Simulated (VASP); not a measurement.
# NaHSe (Cmcm) in VASP: single point with r2SCAN

Aim: the single point of NaHSe with r2SCAN.

Program: VASP 6.6.1. These are calculated values, not measurements. Logs are shortened: lines on timing, memory, paths and dates and some standing lists are left out, and cuts for length are marked.

### 1 The cell of the first run

The structure is orthorhombic, space group Cmcm (No. 63). Conventional cell: a = 4.224 Å, b = 13.973 Å, c = 4.236 Å, α = 90.00°, β = 90.00°, γ = 90.00°. Na (site symmetry m2m) has 5 Se at 2.99 to 3.13 Å and 6 H at 3.17 to 3.40 Å within 3.9 Å. H (site symmetry m2m) has 1 Se at 1.48 Å within 2.0 Å. Se (site symmetry m2m) has 1 H at 1.48 Å within 2.0 Å.

### 2 Single point, r2SCAN

POSCAR

```
NaHSe
1.0
    2.1120999124     -6.9863847233      0.0000000000
    2.1120999124      6.9863847233      0.0000000000
    0.0000000000      0.0000000000      4.2360065206
Na H Se
2 2 2
Direct
    0.3572370442      0.6427629558      0.7500000000
    0.6427629558      0.3572370442      0.2500000000
    0.0268769855      0.9731230145      0.7500000000
    0.9731230145      0.0268769855      0.2500000000
    0.8669832633      0.1330167367      0.2500000000
    0.1330167367      0.8669832633      0.7500000000
```

INCAR.step1

```
SYSTEM = NaHSe
PREC     = Accurate       ! precision mode
ENCUT    = 520            ! plane-wave cutoff, eV
ISMEAR   = 0              ! smearing method
SIGMA    = 0.01           ! smearing width, eV
LREAL    = .False.        ! projectors in reciprocal space
LASPH    = .True.         ! aspherical terms in the spheres
NELM     = 60             ! most SCF steps
NBANDS   = 23             ! bands
GGA      = PE             ! functional
ALGO     = Normal         ! electronic algorithm
EDIFF    = 1E-4           ! SCF threshold, eV
LWAVE    = .True.         ! write WAVECAR
LCHARG   = .False.        ! write CHGCAR
```

INCAR.step2

```
SYSTEM = NaHSe
PREC     = Accurate       ! precision mode
ENCUT    = 520            ! plane-wave cutoff, eV
EDIFF    = 1E-6           ! SCF threshold, eV
ISMEAR   = 0              ! smearing method
SIGMA    = 0.01           ! smearing width, eV
LREAL    = .False.        ! projectors in reciprocal space
LASPH    = .True.         ! aspherical terms in the spheres
NELM     = 60             ! most SCF steps
ALGO     = Normal         ! electronic algorithm
ISIF     = 2              ! what is computed and relaxed
LWAVE    = .False.        ! write WAVECAR
LCHARG   = .False.        ! write CHGCAR
METAGGA  = R2SCAN         ! meta-GGA
LMIXTAU  = .True.       
NBANDS   = 23             ! bands
ISTART   = 1
```

KPOINTS

```
Automatic mesh
0
Gamma
  6 6 6
  0 0 0
```

Potentials or basis: VASP PAW PBE potentials, release 64 (Na_pv, H, Se).

On the command line:

```console
$ cat potpaw_PBE.64/Na_pv/POTCAR potpaw_PBE.64/H/POTCAR potpaw_PBE.64/Se/POTCAR > POTCAR
$ cp INCAR.step1 INCAR
$ mpirun -np 1 vasp_std > vasp.out
$ cp INCAR.step2 INCAR
$ mpirun -np 1 vasp_std > vasp.out
```

OUTCAR:

```text
SYSTEM = NaHSe
   PREC = Accurate
   ENCUT = 520
   EDIFF = 1E-6
   ISMEAR = 0
   LREAL = .False.
   LASPH = .True.
   NELM = 60
   ISIF = 2
   METAGGA = R2SCAN
   ISTART = 1

 ion  position               nearest neighbor table
   1  0.357  0.643  0.750-
   2  0.643  0.357  0.250-
   3  0.027  0.973  0.750-   6 1.48
   4  0.973  0.027  0.250-   5 1.48
   5  0.867  0.133  0.250-   4 1.48
   6  0.133  0.867  0.750-   3 1.48

  LATTYP: Found a base centered orthorhombic cell.
 ALAT       =     4.2241998248
 B/A-ratio  =     3.3077908305
 C/A-ratio  =     1.0027950136

  Lattice vectors:

 A1 = (   2.1120999124,  -6.9863847233,   0.0000000000)
 A2 = (   2.1120999124,   6.9863847233,   0.0000000000)
 A3 = (   0.0000000000,   0.0000000000,   4.2360065206)

Analysis of symmetry for initial positions (statically):
=====================================================================
 Subroutine PRICEL returns:
 Original cell was already a primitive cell.

 Routine SETGRP: Setting up the symmetry group for a
 base centered orthorhombic supercell.

 Subroutine GETGRP returns: Found  8 space group operations
 (whereof  4 operations were pure point group operations)
 out of a pool of  8 trial point group operations.

The static configuration has the point symmetry C_2h.
 The point group associated with its full space group is D_2h.

Analysis of symmetry for dynamics (positions and initial velocities):
=====================================================================
 Subroutine PRICEL returns:
 Original cell was already a primitive cell.

 Routine SETGRP: Setting up the symmetry group for a
 base centered orthorhombic supercell.

 Subroutine GETGRP returns: Found  8 space group operations
 (whereof  4 operations were pure point group operations)
 out of a pool of  8 trial point group operations.

The dynamic configuration has the point symmetry C_2h.
 The point group associated with its full space group is D_2h.

 Subroutine INISYM returns: Found  8 space group operations
 (whereof  4 operations are pure point group operations),
 and found     1 'primitive' translations

----------------------------------------------------------------------------------------

[... 99 lines left out ...]
   NELM   =     60;   NELMIN=  2; NELMDL=  0     # of ELM steps
   EDIFF  = 0.1E-05   stopping-criterion for ELM
   LREAL  =      F    real-space projection
   EDIFFG = 0.1E-04   stopping-criterion for IOM
   NSW    =      0    number of steps for IOM
   IBRION =     -1    ionic relax: 0-MD 1-quasi-New 2-CG
   NFREE  =      0    steps in history (QN), initial steepest desc. (CG)
   ISIF   =      2    stress and relaxation
   ISYM   =      2    0-nonsym 1-usesym 2-fastsym
   POTIM  = 0.5000    time-step for ionic-motion
   TEBEG  =    0.0;   TEEND  =   0.0 temperature during run
   PSTRESS=    0.0 pullay stress
   NELECT =      28.0000    total number of electrons
   NUPDOWN=      -1.0000    fix difference up-down
   EMIN   =  10.00;   EMAX   =-10.00  energy-range for DOS
   EFERMI =   0.00;   METHOD = LEGACY
   ISMEAR =     0;   SIGMA  =   0.01  broadening in eV -4-tet -1-fermi 0-gaus
   EFERMI_NEDOS =   21; number of points for ismear=-14 and -15
   IALGO  =     38    algorithm
   IMIX   =      4    mixing-type and parameters
     AMIX     =   0.40;   BMIX     =  1.00
     AMIX_MAG =   1.60;   BMIX_MAG =  1.00
  volume/ion in A,a.u.               =      20.84       140.60
  Fermi-wavevector in a.u.,A,eV,Ry     =   0.994206  1.878777 13.448615  0.988445
  Thomas-Fermi vector in A             =   2.126141
   LORBIT       =      0    0 simple, 1 ext, 2 COOP (PROOUT), +10 PAW based schemes
   METAGGA = R2SCAN    functional components
   LHFCALC =     F    Hartree Fock is set to
   AEXX    =    0.0000 exact exchange contribution
   IVDW    =     0    specifies the selected vdW correction
   LEPSILON=     F    determine dielectric tensor
   LRPA    =     F    only Hartree local field effects (RPA)
 non-spin polarized calculation
 Gauss-broadening in eV      SIGMA  =   0.01
  energy-cutoff  :      520.00
  volume of cell :      125.01
 maximum number of plane-waves:      3392
   NGX = 27   NGY = 27   NGZ = 15

 number of electron      28.0000003 magnetization

 Free energy of the ion-electron system (eV)
  ---------------------------------------------------
  ext. energy  EPLUGINS =         0.00000000
  ---------------------------------------------------
  free energy    TOTEN  =       -46.64645857 eV

  energy without entropy =      -46.64645857  energy(sigma->0) =      -46.64645857

 E-fermi :  -0.0444     XC(G=0):  -8.0457

 val. band max:       -0.1017861450   @ k =   0.0000   0.0000   0.0000
 cond. band min:       2.6306221231   @ k =   0.0000   0.0000   0.0000
 fundamental gap:      2.7324082681
 Fermi energy:        -0.0444030942

 k-point     1 :       0.0000    0.0000    0.0000
  band No.  band energies     occupation
      1     -24.0077      2.00000
      2     -24.0020      2.00000
      3     -23.9172      2.00000
      4     -23.9166      2.00000
      5     -23.9156      2.00000
      6     -23.9144      2.00000
[... 613 lines left out ...]
     22       8.8658      0.00000
     23       9.6784      0.00000

 [... further k-points ...]

------------------------ aborting loop because EDIFF is reached ----------------------------------------

  FORCE on cell =-STRESS in cart. coord.  units (eV):
  Direction    XX          YY          ZZ          XY          YZ          ZX
  --------------------------------------------------------------------------------------
  -------------------------------------------------------------------------------------
  Total        0.1659983     -0.7420858      0.3829167      0.0000000      0.0000000      0.0000000
  in kB        2.1274568     -9.5106706      4.9075110      0.0000000      0.0000000      0.0000000
  external PRESSURE =      -0.8252343 kB  Pullay stress =       0.0000000 kB

 VOLUME and BASIS-vectors are now :
 -----------------------------------------------------------------------------
  energy-cutoff  :      520.00
  volume of cell :      125.01
      direct lattice vectors                 reciprocal lattice vectors
     2.112099912 -6.986384723  0.000000000     0.236731225 -0.071567774  0.000000000
     2.112099912  6.986384723  0.000000000     0.236731225  0.071567774  0.000000000
     0.000000000  0.000000000  4.236006521     0.000000000  0.000000000  0.236071402

 POSITION                                       TOTAL-FORCE (eV/Angst)
 -----------------------------------------------------------------------------------
      2.11210      1.99479      3.17700         0.000000      0.022565      0.000000
      2.11210     -1.99479      1.05900         0.000000     -0.022565      0.000000
      2.11210      6.61084      3.17700         0.000000     -0.339290     -0.000000
      2.11210     -6.61084      1.05900         0.000000      0.339290     -0.000000
      2.11210     -5.12777      1.05900         0.000000     -0.257505      0.000000
      2.11210      5.12777      3.17700         0.000000      0.257505      0.000000
 -----------------------------------------------------------------------------------
    total drift:                               -0.000000     -0.000000      0.000000

  FREE ENERGIE OF THE ION-ELECTRON SYSTEM (eV)
  ---------------------------------------------------
  free  energy   TOTEN  =       -46.6464585750 eV

  energy  without entropy=      -46.6464585750  energy(sigma->0) =      -46.64645857
```

OSZICAR.step1:

```text
N       E                     dE             d eps       ncg     rms          rms(c)
DAV:   1     0.217581178002E+03    0.21758E+03   -0.13026E+04  2392   0.114E+03
DAV:   2     0.691222667515E-01   -0.21751E+03   -0.20679E+03  2586   0.301E+02
DAV:   3    -0.198898988006E+02   -0.19959E+02   -0.19779E+02  3060   0.952E+01
DAV:   4    -0.203801820877E+02   -0.49028E+00   -0.48988E+00  2700   0.160E+01
DAV:   5    -0.203885974942E+02   -0.84154E-02   -0.84149E-02  3196   0.217E+00    0.598E+00
DAV:   6    -0.198242904899E+02    0.56431E+00   -0.55521E-01  2823   0.309E+00    0.355E+00
DAV:   7    -0.196861173764E+02    0.13817E+00   -0.45361E-01  3198   0.277E+00    0.976E-01
DAV:   8    -0.196901928973E+02   -0.40755E-02   -0.29959E-02  2581   0.998E-01    0.148E-01
DAV:   9    -0.196910627186E+02   -0.86982E-03   -0.16541E-03  3051   0.286E-01    0.994E-02
DAV:  10    -0.196919187124E+02   -0.85599E-03   -0.87647E-04  2499   0.142E-01    0.353E-02
DAV:  11    -0.196920316813E+02   -0.11297E-03   -0.15257E-04  2459   0.719E-02    0.268E-02
DAV:  12    -0.196920412218E+02   -0.95405E-05   -0.14179E-05  1901   0.245E-02
   1 F= -.19692041E+02 E0= -.19692041E+02  d E =-.208656E-80
```

It took 7.2 min on 1 thread of Intel Xeon Platinum 8488C (Sapphire Rapids), shared host; peak memory 0.41 GiB.

Results:

* Free energy: -46.6465 eV
* Pressure: -0.1 GPa
* Largest force: 0.339 eV/Å
* Band gap on the k mesh: 2.73 eV

Forces in eV/Å, atoms in the order of the input:
```
Na   0.000  0.023  0.000
Na   0.000 -0.023  0.000
H    0.000 -0.339  0.000
H    0.000  0.339  0.000
Se   0.000 -0.258  0.000
Se   0.000  0.258  0.000
```

Stress tensor (GPa, compression positive):
```
 0.21  0.00  0.00
 0.00 -0.95  0.00
 0.00  0.00  0.49
```

Caveat: the PAW data sets were made with another functional, which shifts forces and pressure a little. A k mesh can miss the band edges.
